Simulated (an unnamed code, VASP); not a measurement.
# GaN in two plane-wave programs

Wanted: the spread between two codes on one cell, functional and k mesh. The cell is generated by rule, not measured, and may not be a known phase. Of the first pair: The structure shown is the start of the unnamed-code relaxation below; VASP solves that cell, so the two are compared at the walk's first step.

Program: the unnamed code. Level of theory: plane waves, with VASP 6.6.1 beside it; r2SCAN. Results are calculated unless marked as measured.

**1. Set-up**

It takes space group R3m (No. 160, trigonal). Conventional cell: a = 3.164 Å, b = 3.164 Å, c = 7.972 Å, α = 90.00°, β = 90.00°, γ = 120.00°. Nearest to Ga lie 4 N at 1.94 to 1.99 Å. Nearest to N lie 4 Ga at 1.94 to 1.99 Å. Farther neighbours and most contacts between anions are not listed.

**2. The unnamed code: relaxation, r2SCAN**

The unnamed code runs on its default PAW (the set named soft_2) files.

The two programs are compared at the cell with which this relaxation starts, whose forces are those of its first step.

input.yaml

```yaml
crystal:
  lattice:
    - [3.164, 0.0, 0.0]
    - [-1.582, 2.7401043776, 0.0]
    - [0.0, 0.0, 7.9722831142]
  atoms:
    - { symbol: Ga, position: [0.0, 0.0, 0.0] }
    - { symbol: "N", position: [0.0, 0.0, 0.25] }
    - { symbol: Ga, position: [0.3333333333, 0.6666666667, 0.3333333333] }
    - { symbol: "N", position: [0.3333333333, 0.6666666667, 0.5833333333] }
    - { symbol: Ga, position: [0.6666666667, 0.3333333333, 0.6666666667] }
    - { symbol: "N", position: [0.6666666667, 0.3333333333, 0.9166666667] }
kpoints:
  mp_grid: { grid: [8, 8, 4] }
scf:
  occupations: { method: fixed }
  max_iter: 120
hamiltonian:
  xc: r2scan
output: {}
relax:
  f_tol: 0.01
  max_steps: 40
  cell: { fix: [a, b, angles] }
```

The run is started by

```
> dft run input.yaml --threads 4 --pin off --max-ram 16384MiB --backend cpu --events-out ev --progress --plain --runs-dir out
```

Numbers of over 12 decimals in the logs are rounded to 6 here.

The log of the run:

```text
Engine: dft, aarch64-unknown-linux-gnu
Pseudopotentials: kind: paw
Pseudopotential: Ga, paw, valence charge 13, recommended cutoff 500 eV (meta_gga), Ga.paw
Pseudopotential: N, paw, valence charge 5, recommended cutoff 500 eV (meta_gga), N.paw
Functional definition: r2SCAN
  parameter k0 = 0.174
  parameter k1 = 0.065
  parameter a1 = 4.9479
  exchange = r2scan_x(k0 = k0, k1 = k1, a1 = a1)
  correlation = r2scan_c
Crystal: 6 atoms, lattice volume = 69.117 Å³
Basis set: ecut = 500 eV, 1757 PW (Γ), exchange–correlation on 96×96×240 points (64 copies of the dense FFT grid, shifted against one another)
Bands: 33, of which v1, the nominal top of the filled ones, is band 27 counted from 1 (26 counted from 0)
Symmetry: 18 space group operations
Space group: R3m (ITA 160), of the structure as read, at distance tolerance 4.1e-5 Å
k-points: 35 of 256 (time reversal used)
Non-local potential: Ga, projectors of the file, l = 0: 2, l = 1: 2, l = 2: 3, l = 3: 1
Non-local potential: N, projectors of the file, l = 0: 2, l = 1: 2, l = 2: 1
PAW form: soft (Blöchl's): semilocal exchange-correlation on the pseudo side does not see the compensation charge
PAW frozen core: Ga, regenerated for the run's functional (the file was generated under x = pbe(κ = 0.804, μ = 0.219515), c = pbe(β = 0.066725))
PAW frozen core: N, regenerated for the run's functional (the file was generated under x = pbe(κ = 0.804, μ = 0.219515), c = pbe(β = 0.066725))
PAW one-centre angular grid: Ga, 590 points (default); XC on 160 Gauss nodes
PAW one-centre angular grid: N, 302 points (default); XC on 160 Gauss nodes
Initial density: superposition of atomic densities (neutral atoms: chi_scale 0, normalization atom), corrected by the library's trained network
Initial wavefunctions: pseudopotential atomic-orbital guess
Functional: x = r2scan, c = r2scan; τ floored in thin density (d = 2e-4 eV/Å³)
SCF iter   1: F=—  HF=-12528.977430 eV  |F-HF|=—  |Δ(HF+E_count)|=         —  Δρ=1.23e-2  dr2=4.00e-2  dr2_τ=2.75e-1  ethr=1.77e-3  ⟨swp⟩=4.9  Hψ=3887  notcnv=0  defer=131
preconditioner: auto → Resta (q_TF=auto, 2.618 Å⁻¹)  ε∞=4.5  [insulator: Δε(μ)=1.992 eV  Ē_g=17.497 eV  n_scr=24 (ndim 8)  ℏωp=32.8 eV  f_vac=0.001  ε∞_Penn≈4.5]
SCF iter   2: F=—  HF=-12529.069280 eV  |F-HF|=—  |Δ(HF+E_count)|=   9.19e-2  Δρ=5.77e-3  dr2=1.44e-2  dr2_τ=4.42e-4  ethr=7.41e-5  ⟨swp⟩=3.0  Hψ=2534  notcnv=0  defer=136
SCF iter   3: F=—  HF=-12529.068629 eV  |F-HF|=—  |Δ(HF+E_count)|=   6.51e-4  Δρ=3.65e-3  dr2=3.97e-3  dr2_τ=1.36e-4  ethr=2.66e-5  ⟨swp⟩=3.0  Hψ=2036  notcnv=0  defer=101
automatic band count: iteration 3 solves 32 bands in place of 33: the levels show a gap, and the empty bands left out lie too high to hold charge; the band table lists the bands solved (type scf.n_extra_bands for more)
SCF iter   4: F=—  HF=-12529.068689 eV  |F-HF|=—  |Δ(HF+E_count)|=   5.95e-5  Δρ=2.93e-4  dr2=3.71e-5  dr2_τ=1.42e-5  ethr=7.36e-6  ⟨swp⟩=2.8  Hψ=1946  notcnv=0  defer=101
SCF iter   5: F=—  HF=-12529.068719 eV  |F-HF|=—  |Δ(HF+E_count)|=   3.01e-5  Δρ=1.36e-4  dr2=7.61e-6  dr2_τ=6.78e-7  ethr=6.86e-8  ⟨swp⟩=2.1  Hψ=1851  notcnv=0  defer=32
SCF iter   6: F=—  HF=-12529.068725 eV  |F-HF|=—  |Δ(HF+E_count)|=   6.35e-6  Δρ=4.20e-5  dr2=1.32e-6  dr2_τ=6.21e-8  ethr=1.41e-8  ⟨swp⟩=3.0  Hψ=2054  notcnv=0  defer=41
SCF iter   7: F=—  HF=-12529.068725 eV  |F-HF|=—  |Δ(HF+E_count)|=   7.25e-8  Δρ=2.20e-5  dr2=3.31e-7  dr2_τ=2.01e-8  ethr=2.44e-9  ⟨swp⟩=2.2  Hψ=2033  notcnv=0  defer=41
SCF iter   8: F=-12529.068725 eV  HF=-12529.068725 eV  |F-HF|=3.79e-8  |Δ(HF+E_count)|=   5.19e-8  Δρ=9.86e-6  dr2=6.62e-8  dr2_τ=9.81e-10  ethr=1.85e-10  ⟨swp⟩=4.0  Hψ=3464  notcnv=0
SCF 1 converged in 8 iterations: F = -12529.068725 eV  dr2 = 6.62e-8
  greatest PAW one-centre occupation: 0.995 electrons in one spin orbital (limit 2), on the Ga atom at site 4 (counted from 0), in its partial waves of l = 2
relax step   1: F+E_penalty+E_count = -12529.06872518 eV  Δ(F+E_penalty+E_count) = +0.000e0 eV  max|allowed force component| = 2.164e-1 eV/Å  Δτ_max = 0.0000 Å  P = -2.204 GPa  Ω = 69.117 Å³  fix = [a, b, alpha, beta, gamma]  reactions: a +1.330, b +1.330 GPa  (8 SCF iters, dr2 threshold 1.00e-7 eV, accepted)
[...]
relax step   2: F+E_penalty+E_count = -12529.10723602 eV  Δ(F+E_penalty+E_count) = -3.851e-2 eV  max|allowed force component| = 2.057e-1 eV/Å  Δτ_max = 0.0041 Å  P = +0.851 GPa  Ω = 67.985 Å³  energy of the carried Pulay correction = +6.965e-4 eV  fix = [a, b, alpha, beta, gamma]  reactions: a +2.669, b +2.669 GPa  (7 SCF iters, dr2 threshold 6.00e-7 eV, accepted)
[...]
relax step   3: F+E_penalty+E_count = -12529.11303697 eV  Δ(F+E_penalty+E_count) = -5.801e-3 eV  max|allowed force component| = 1.027e-1 eV/Å  Δτ_max = 0.0025 Å  P = +1.857 GPa  Ω = 67.627 Å³  energy of the carried Pulay correction = +9.196e-4 eV  fix = [a, b, alpha, beta, gamma]  reactions: a +2.841, b +2.841 GPa  (6 SCF iters, dr2 threshold 6.00e-7 eV, accepted)
[...]
relax step   4: F+E_penalty+E_count = -12529.11433335 eV  Δ(F+E_penalty+E_count) = -1.296e-3 eV  max|allowed force component| = 1.407e-3 eV/Å  Δτ_max = 0.0044 Å  P = +1.635 GPa  Ω = 67.693 Å³  energy of the carried Pulay correction = +8.784e-4 eV  fix = [a, b, alpha, beta, gamma]  reactions: a +2.450, b +2.450 GPa  (5 SCF iters, dr2 threshold 6.00e-7 eV, accepted)
[...]
relax step   5: F+E_penalty+E_count = -12529.11351599 eV  Δ(F+E_penalty+E_count) = +8.174e-4 eV  max|allowed force component| = 1.375e-3 eV/Å  Δτ_max = 0.0000 Å  P = +1.631 GPa  Ω = 67.693 Å³  fix = [a, b, alpha, beta, gamma]  reactions: a +2.448, b +2.448 GPa  stress off target by 4.01e-3 GPa on what of the cell is left free  SCF on the basis re-selected at this cell (its energy is not comparable with the rows above)  (6 SCF iters)
basis re-selected at this cell: Δ(F+E_penalty+E_count) = +8.174e-4 eV, ΔP = -0.004 GPa vs the last step (what re-selecting the basis moved, of the pressure what is left beyond the Pulay correction that the steps carried, after the strain that the cell walked since its last selection, with what the two solves' SCF thresholds leave and, on support functions, any second-order correction that the steps lacked; it is no m [...]
SCF converged after 6 iterations
Free energy (F): -12529.113516 eV
Harris-Foulkes:  -12529.113516 eV  (|F-HF|=3.64e-12)
Internal energy: -12529.113516 eV  (E = F + TS)
E sigma→0 (E₀):  -12529.113516 eV
Fermi energy:    9.608734 eV
--- Per-component energies (eV) ---
  E_band       = -39.079560
  E_kinetic    = 742.307580
  E_local      = -5826.233203  (includes V_loc(G=0)·N_el)
  E_nonlocal   = 1429.188935
  E_hartree    = 2689.913601
  E_xc         = -365.726380
  E_vxc        = -431.485495  (∫ρ·V_xc dr)
  E_paw        = -6411.561128  (= ΣΔE_a)
  E_vpaw       = -1356.257561  (= ΣTr[D̂ρ^β])
  E_aug_tail   = -0.000056  (compensation charges beyond the density's cutoff)
  E_vtau       = 23.572861  (kinetic-family band-sum trace: ∫τ·v_τ [+ j·A + Jᵃ·Aᵃ] dr)
  E_ewald      = -4784.954962
  E_core_change = -2.047903  (= ΣΔE_core)
  E_smearing   = -0.000000  (= −TS)
  E_closure    = 0.000000  (closes the sum)
  Σ components = -12529.113516   (vs F -12529.113516, Δ=0.00e0)
--- Forces (eV/Å), atoms counted from 1 ---
  atom   1  Ga    -0.00000000     0.00000000     0.00137889
  atom   2  N      0.00000000    -0.00000000    -0.00137096
  atom   3  Ga     0.00000000     0.00000000     0.00137889
  atom   4  N      0.00000000    -0.00000000    -0.00137096
  atom   5  Ga     0.00000000     0.00000000     0.00137889
  atom   6  N      0.00000000    -0.00000000    -0.00137096
  max |Σ_I F_I| component: 2.38e-5 eV/Å
--- Stress (GPa, compression-positive) ---
        2.447948       0.000000      -0.000000
        0.000000       2.447948      -0.000000
       -0.000000      -0.000000      -0.004012
  P = ⅓ Tr σ = 1.6306 GPa (16.306 kbar)
--- Relaxed structure (4 steps of the walk, 4 accepted, 1 SCFs on fresh bases) ---
  F+E_penalty+E_count = -12529.11351599 eV   max|allowed force component| = 1.375e-3 eV/Å   (the final SCF, on the basis selected at the relaxed cell)
  cell:  # Å, volume = 67.6929 Å³
    - [3.164000, 0, 0]
    - [-1.582000, 2.740104, 0]
    - [0, 0, 7.807992]
  atoms:
    - { symbol: Ga, position: [0, 0, 0.000361733] }
    - { symbol: N, position: [0, 0, 0.249638] }
    - { symbol: Ga, position: [0.333333, 0.666667, 0.333695] }
    - { symbol: N, position: [0.333333, 0.666667, 0.582972] }
    - { symbol: Ga, position: [0.666667, 0.333333, 0.667028] }
    - { symbol: N, position: [0.666667, 0.333333, 0.916305] }
```

Wall time 13 s (4 threads of Arm Neoverse V2, shared host); peak memory 0.51 GiB.

**3. VASP: single point, r2SCAN, start cell, pair 1**

The same cell, functional and mesh now go to VASP, with its own data sets.

Lines of VASP's logs that name or quote its potential files are left out.

INCAR

```
SYSTEM = GaN
PREC = Accurate
ENCUT = 580
EDIFF = 1E-06
NELM = 120
ISMEAR = 0
SIGMA = 0.01
LREAL = .FALSE.
ALGO = Normal
METAGGA = R2SCAN
LASPH = .TRUE.
NBANDS = 33
LORBIT = 11
LWAVE = .FALSE.
LCHARG = .FALSE.
ISIF = 2
GGA_COMPAT = .FALSE.
EFERMI = MIDGAP
LMIXTAU = .TRUE.
KPAR = 2
```

POSCAR

```
GaN
1.0
    3.1640000000      0.0000000000      0.0000000000
   -1.5820000000      2.7401040000      0.0000000000
    0.0000000000      0.0000000000      7.9722830000
Ga N
3 3
Direct
    0.0000000000      0.0000000000      0.0000000000
    0.3333333333      0.6666666667      0.3333333751
    0.6666666667      0.3333333333      0.6666666249
    0.0000000000      0.0000000000      0.2500000314
    0.3333333333      0.6666666667      0.5833332811
    0.6666666667      0.3333333333      0.9166666562
```

KPOINTS

```
Automatic mesh
0
Gamma
8 8 4
0 0 0
```

The projector-augmented-wave data sets are Ga_d and N (PBE family, release 64).

The run is started by

```
> mpirun -np 2 vasp_std
```

The log of the run:

```text
[banner, memory and clock lines left out]
running    2 mpi-ranks, on    1 nodes
 distrk:  each k-point on    1 cores,    2 groups
 distr:  one band on    1 cores,    1 groups

 POSCAR found type information on POSCAR GaN
 POSCAR found :  2 types and       6 ions
|                                                                             |
|               ----> ADVICE to this user running VASP <----                  |
|                                                                             |
|     You enforced a specific xc type in the INCAR file but a different       |
|     [... a line on the potential file left out ...]
|     I HOPE YOU KNOW WHAT YOU ARE DOING!                                     |
|                                                                             |

 LDA part: xc-table for (None), standard interpolation
 POSCAR, INCAR and KPOINTS ok, starting setup
 FFT: planning ... GRIDC
 FFT: planning ... GRID_SOFT
 FFT: planning ... GRID
 WAVECAR not read
 entering main loop
       N       E                     dE             d eps       ncg     rms          rms(c)
DAV:   1     0.472547977598E+03    0.47255E+03   -0.29316E+04  2614   0.331E+03
DAV:   2     0.302877570192E+01   -0.46952E+03   -0.45471E+03  2494   0.642E+02
DAV:   3    -0.752901144555E+02   -0.78319E+02   -0.77220E+02  2610   0.196E+02
DAV:   4    -0.803061653606E+02   -0.50161E+01   -0.49924E+01  3154   0.505E+01
DAV:   5    -0.803847005720E+02   -0.78535E-01   -0.78427E-01  2766   0.679E+00    0.124E+01
DAV:   6    -0.695663208575E+02    0.10818E+02   -0.17857E+01  3908   0.553E+01    0.402E+00
DAV:   7    -0.653487848676E+02    0.42175E+01   -0.26783E+00  2565   0.111E+01    0.281E+00
DAV:   8    -0.685017390102E+02   -0.31530E+01   -0.22487E+00  3376   0.203E+01    0.202E+00
DAV:   9    -0.668726655895E+02    0.16291E+01   -0.75687E-01  2782   0.786E+00    0.820E-01
DAV:  10    -0.655896142995E+02    0.12831E+01   -0.47249E-01  3328   0.855E+00    0.201E-01
DAV:  11    -0.655995192496E+02   -0.99050E-02   -0.61263E-02  2780   0.214E+00    0.318E-01
DAV:  12    -0.656101083728E+02   -0.10589E-01   -0.13103E-02  2787   0.118E+00    0.164E-01
DAV:  13    -0.656406127100E+02   -0.30504E-01   -0.55110E-03  2383   0.730E-01    0.970E-02
DAV:  14    -0.656461370757E+02   -0.55244E-02   -0.34160E-03  2625   0.452E-01    0.975E-02
DAV:  15    -0.656445150845E+02    0.16220E-02   -0.85162E-04  3076   0.352E-01    0.594E-02
DAV:  16    -0.656463603238E+02   -0.18452E-02   -0.67629E-04  2365   0.246E-01    0.451E-02
DAV:  17    -0.656466698843E+02   -0.30956E-03   -0.10656E-04  3072   0.159E-01    0.248E-02
DAV:  18    -0.656467557547E+02   -0.85870E-04   -0.29616E-05  2625   0.600E-02    0.859E-03
DAV:  19    -0.656468656699E+02   -0.10992E-03   -0.42347E-05  2427   0.457E-02    0.340E-03
DAV:  20    -0.656468628112E+02    0.28586E-05   -0.30512E-06  2150   0.225E-02    0.164E-03
DAV:  21    -0.656468609344E+02    0.18768E-05   -0.94136E-07  1695   0.139E-02    0.269E-03
DAV:  22    -0.656468609366E+02   -0.22283E-08   -0.78141E-07  1493   0.102E-02
   1 F= -.65646861E+02 E0= -.65646861E+02  d E =0.000000E+00
```

(Continued in part 2 of 2.)

[Lines on the potential files, build, host, timing and source positions are cut from VASP's logs without a mark.]

[Logs are printed without paths, hosts, clocks, repeated set-up lines and the standing remarks that a program may print on its own settings, such as how far it seeks lower states.]

[Hosts, paths, dates, database ids (printed as entryN), source tags and the programs' standing remarks are cut or masked in the printed files.]

[VASP runs that did not converge can be left out without a line of their own.]
